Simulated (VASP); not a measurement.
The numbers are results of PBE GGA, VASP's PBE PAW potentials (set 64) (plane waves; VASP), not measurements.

VASP ran on this input.

File POSCAR:
```
NbC
1
    0.0000000000     2.2350000000     2.2350000000
    2.2350000000     0.0000000000     2.2350000000
    2.2350000000     2.2350000000     0.0000000000
Nb C
1 1
Direct
  0.0000000000   0.0000000000   0.0000000000
  0.5000000000   0.5000000000   0.5000000000
```

**KPOINTS**
```
Automatic mesh
0
Gamma
17 17 17
0 0 0
```

INCAR:
```
PREC=Accurate
LREAL=.FALSE.   ! projection in real space or not
ALGO=Normal   ! blocked Davidson
LCHARG=.FALSE.
ISIF=2   ! forces and stress, cell fixed
LMAXMIX=4   ! l cut-off of mixed one-centre charges
ENCUT=400   ! plane-wave cut-off (eV)
SIGMA=0.05   ! width (eV)
LASPH=.TRUE.   ! aspherical one-centre terms
GGA=PE   ! PBE
LWAVE=.FALSE.
NELM=100   ! most electronic steps
ISMEAR=-1
EDIFF=1E-6   ! SCF stop (eV)
SYSTEM=NbC
```

POTCAR, in this order: Nb_sv C (PBE.64 set). Program: vasp_std.

The run wrote:

File OUTCAR:
```
 ion  position               nearest neighbor table
   1  0.000  0.000  0.000-   2 2.23   2 2.23   2 2.23   2 2.23   2 2.23   2 2.23
   2  0.500  0.500  0.500-   1 2.23   1 2.23   1 2.23   1 2.23   1 2.23   1 2.23
  LATTYP: Found a face centered cubic cell.
 ALAT       =     4.4700000000
 Subroutine PRICEL returns:
 Original cell was already a primitive cell.
 Subroutine GETGRP returns: Found 48 space group operations
The static configuration has the point symmetry O_h .
The dynamic configuration has the point symmetry O_h .
 Subroutine INISYM returns: Found 48 space group operations
 Subroutine IBZKPT returns following result:
 Found    165 irreducible k-points:

 Following reciprocal coordinates:
            Coordinates               Weight
  0.000000  0.000000  0.000000      1.000000
  0.058824  0.000000  0.000000      8.000000
  0.117647  0.000000  0.000000      8.000000
  0.176471  0.000000  0.000000      8.000000
  0.235294  0.000000  0.000000      8.000000
  0.294118  0.000000  0.000000      8.000000
  0.352941  0.000000  0.000000      8.000000
  0.411765  0.000000  0.000000      8.000000
  0.470588  0.000000  0.000000      8.000000
  0.058824  0.058824  0.000000      6.000000
  0.117647  0.058824  0.000000     24.000000
  0.176471  0.058824  0.000000     24.000000
  0.235294  0.058824  0.000000     24.000000
  0.294118  0.058824  0.000000     24.000000
  0.352941  0.058824  0.000000     24.000000
  0.411765  0.058824  0.000000     24.000000
  0.470588  0.058824  0.000000     24.000000
 -0.470588  0.058824  0.000000     24.000000
 -0.411765  0.058824  0.000000     24.000000
 -0.352941  0.058824  0.000000     24.000000
 -0.294118  0.058824  0.000000     24.000000
 -0.235294  0.058824  0.000000     24.000000
 -0.176471  0.058824  0.000000     24.000000
 -0.117647  0.058824  0.000000     24.000000
...
```

### OSZICAR
```
       N       E                     dE             d eps       ncg     rms          rms(c)
DAV:   1     0.115463423896E+03    0.11546E+03   -0.80026E+03  3976   0.116E+03
DAV:   2    -0.177648150680E+02   -0.13323E+03   -0.12747E+03  4708   0.415E+02
DAV:   3    -0.239548129033E+02   -0.61900E+01   -0.59884E+01  5752   0.745E+01
DAV:   4    -0.242875950985E+02   -0.33278E+00   -0.33094E+00  5760   0.175E+01
DAV:   5    -0.243041922738E+02   -0.16597E-01   -0.16570E-01  6268   0.293E+00    0.132E+01
DAV:   6    -0.206717838598E+02    0.36324E+01   -0.18946E+01  5816   0.370E+01    0.401E+00
DAV:   7    -0.205554771107E+02    0.11631E+00   -0.76572E-01  5184   0.870E+00    0.236E+00
DAV:   8    -0.205530322939E+02    0.24448E-02   -0.11584E-01  5128   0.339E+00    0.539E-01
DAV:   9    -0.205512704706E+02    0.17618E-02   -0.17945E-02  5612   0.966E-01    0.287E-01
DAV:  10    -0.205514649502E+02   -0.19448E-03   -0.11714E-03  5356   0.467E-01    0.697E-02
DAV:  11    -0.205514127862E+02    0.52164E-04   -0.34118E-04  4976   0.121E-01    0.238E-02
DAV:  12    -0.205514100646E+02    0.27216E-05   -0.19795E-05  5548   0.592E-02    0.570E-03
DAV:  13    -0.205514097433E+02    0.32132E-06   -0.41429E-07  2944   0.750E-03
   1 F= -.20551410E+02 E0= -.20548669E+02  d E =-.548196E-02
```

**OUTCAR**
```
------------------------ aborting loop because EDIFF is reached ----------------------------------------
  FORCE on cell =-STRESS in cart. coord.  units (eV):
  Direction    XX          YY          ZZ          XY          YZ          ZX
  --------------------------------------------------------------------------------------
  Total        0.1854572      0.1854572      0.1854572      0.0000000      0.0000000      0.0000000
  in kB       13.3073571     13.3073571     13.3073571      0.0000000      0.0000000      0.0000000
  external PRESSURE =      13.3073571 kB  Pullay stress =       0.0000000 kB
  volume of cell :       22.33
      direct lattice vectors                 reciprocal lattice vectors
     0.000000000  2.235000000  2.235000000    -0.223713647  0.223713647  0.223713647
     2.235000000  0.000000000  2.235000000     0.223713647 -0.223713647  0.223713647
     2.235000000  2.235000000  0.000000000     0.223713647  0.223713647 -0.223713647
  FREE ENERGIE OF THE ION-ELECTRON SYSTEM (eV)
  ---------------------------------------------------
  free  energy   TOTEN  =       -20.5514097433 eV

  energy  without entropy=      -20.5459277826  energy(sigma->0) =      -20.54866876
```
(Selected blocks of OUTCAR.)

OUTCAR:
```
 val. band max:       12.6058136460   @ k =  -0.2353   0.1176   0.0000

 cond. band min:      12.6382634539   @ k =  -0.1765   0.2941   0.1176


 Fermi energy:        12.6155313869

 k-point     1 :       0.0000    0.0000    0.0000
  band No.  band energies     occupation
      1     -43.1749      2.00000
      2     -18.8866      2.00000
      3     -18.8866      2.00000
      4     -18.8866      2.00000
      5      -0.8711      2.00000
      6      11.2736      2.00000
      7      11.2736      2.00000
      8      11.2736      2.00000
      9      12.3529      1.98959
     10      12.3529      1.98959
     11      12.3529      1.98959
     12      12.9348      0.00337

 k-point     2 :       0.0588    0.0000    0.0000
  band No.  band energies     occupation
      1     -43.1713      2.00000
      2     -18.9167      2.00000
      3     -18.8894      2.00000
      4     -18.8894      2.00000
      5      -0.7829      2.00000
      6      10.8524      2.00000
      7      11.1305      2.00000
      8      11.1305      2.00000
      9      11.8010      2.00000
     10      11.8010      2.00000
     11      12.6031      1.12405
     12      13.8049      0.00000

 k-point     3 :       0.1176    0.0000    0.0000
  band No.  band energies     occupation
      1     -43.1611      2.00000
      2     -19.0023      2.00000
      3     -18.8973      2.00000
      4     -18.8973      2.00000
      5      -0.5259      2.00000
      6      10.0336      2.00000
      7      10.4115      2.00000
      8      10.4115      2.00000
      9      11.8302      2.00000
     10      11.8302      2.00000
     11      12.9626      0.00193
     12      15.0107      0.00000

 k-point     4 :       0.1765    0.0000    0.0000
  band No.  band energies     occupation
      1     -43.1455      2.00000
      2     -19.1305      2.00000
      3     -18.9094      2.00000
      4     -18.9094      2.00000
      5      -0.1203      2.00000
      6       9.0981      2.00000
...
```

At this cut-off the stress carries a Pulay error, which pulls relaxed volumes low.

The structure is a typed NbC crystal (Fm-3m). The cell was not relaxed at this level. The electron count is odd and the run is not spin-polarised, which forces a metal.
